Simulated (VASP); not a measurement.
Level of theory: PBE GGA, VASP's PBE PAW potentials (set 64) (plane waves; VASP).

The input files of a VASP run:

KPOINTS:
```
Automatic mesh
0
Gamma
12 12 12
0 0 0
```

### POSCAR
```
ZrN
1.0
  0.0000000000   2.3438016701   2.3438016701
  2.2978447746   0.0459568955   2.2978447746
  2.2978447746   2.2978447746   0.0459568955
Zr N
1 1
Cart
  0.0000000000   0.0000000000   0.0000000000
  2.2978447746   2.3438016701   2.3438016701
```

INCAR:
```
! general
SYSTEM  = ZrN
PREC    = Accurate
ENCUT   = 600
LREAL   = .False.
LASPH   = .True.

! electronic loop
EDIFF   = 1E-7
NELM    = 100
ALGO    = Normal
LMAXMIX = 4

! smearing
ISMEAR  = 1
SIGMA   = 0.1

! functional
GGA     = PE

! ions
ISIF    = 2

! output
LWAVE   = .False.
LCHARG  = .False.
```

POTCAR, in this order: Zr_sv N (PBE.64 set). Program: vasp_std.

Output of the run:

OSZICAR:
```
       N       E                     dE             d eps       ncg     rms          rms(c)
DAV:   1     0.143799778172E+03    0.14380E+03   -0.10393E+04  6720   0.158E+03
DAV:   2    -0.156039018597E+02   -0.15940E+03   -0.15111E+03  7844   0.396E+02
DAV:   3    -0.234898739274E+02   -0.78860E+01   -0.77115E+01  9244   0.868E+01
DAV:   4    -0.238225096255E+02   -0.33264E+00   -0.33233E+00  9220   0.159E+01
DAV:   5    -0.238292158127E+02   -0.67062E-02   -0.67052E-02  9164   0.202E+00    0.219E+01
DAV:   6    -0.204515387001E+02    0.33777E+01   -0.17714E+01  8292   0.347E+01    0.901E+00
DAV:   7    -0.203854097425E+02    0.66129E-01   -0.12163E+00  8992   0.908E+00    0.627E+00
DAV:   8    -0.203721653408E+02    0.13244E-01   -0.23674E-01  7956   0.450E+00    0.110E+00
DAV:   9    -0.203635237819E+02    0.86416E-02   -0.67206E-02  8712   0.172E+00    0.464E-01
DAV:  10    -0.203632277749E+02    0.29601E-03   -0.43083E-03  7796   0.746E-01    0.185E-01
DAV:  11    -0.203632214327E+02    0.63422E-05   -0.34494E-04  8084   0.196E-01    0.282E-02
DAV:  12    -0.203632177155E+02    0.37172E-05   -0.80400E-06  8568   0.330E-02    0.728E-03
DAV:  13    -0.203632177413E+02   -0.25851E-07   -0.29741E-07  7236   0.619E-03
   1 F= -.20363218E+02 E0= -.20363364E+02  d E =0.440111E-03
```

### OUTCAR
```
------------------------ aborting loop because EDIFF is reached ----------------------------------------
  FORCE on cell =-STRESS in cart. coord.  units (eV):
  Direction    XX          YY          ZZ          XY          YZ          ZX
  --------------------------------------------------------------------------------------
  Total       -0.0180337      0.0144689      0.0144689      0.0000000     -0.8186412      0.0000000
  in kB       -1.1911793      0.9557112      0.9557112      0.0000000    -54.0736735      0.0000000
  external PRESSURE =       0.2400810 kB  Pullay stress =       0.0000000 kB
  volume of cell :       24.26
      direct lattice vectors                 reciprocal lattice vectors
     0.000000000  2.343801670  2.343801670    -0.217595203  0.213328630  0.213328630
     2.297844775  0.045956895  2.297844775     0.217595203 -0.222035921  0.222035921
     2.297844775  2.297844775  0.045956895     0.217595203  0.222035921 -0.222035921
  FREE ENERGIE OF THE ION-ELECTRON SYSTEM (eV)
  ---------------------------------------------------
  free  energy   TOTEN  =       -20.3632177413 eV

  energy  without entropy=      -20.3636578528  energy(sigma->0) =      -20.36336445
```
(Selected blocks of OUTCAR.)

The compound is ZrN in the rock salt structure. This cell was strained or had an atom moved on purpose. The electron count is odd and the run is not spin-polarised, which forces a metal.
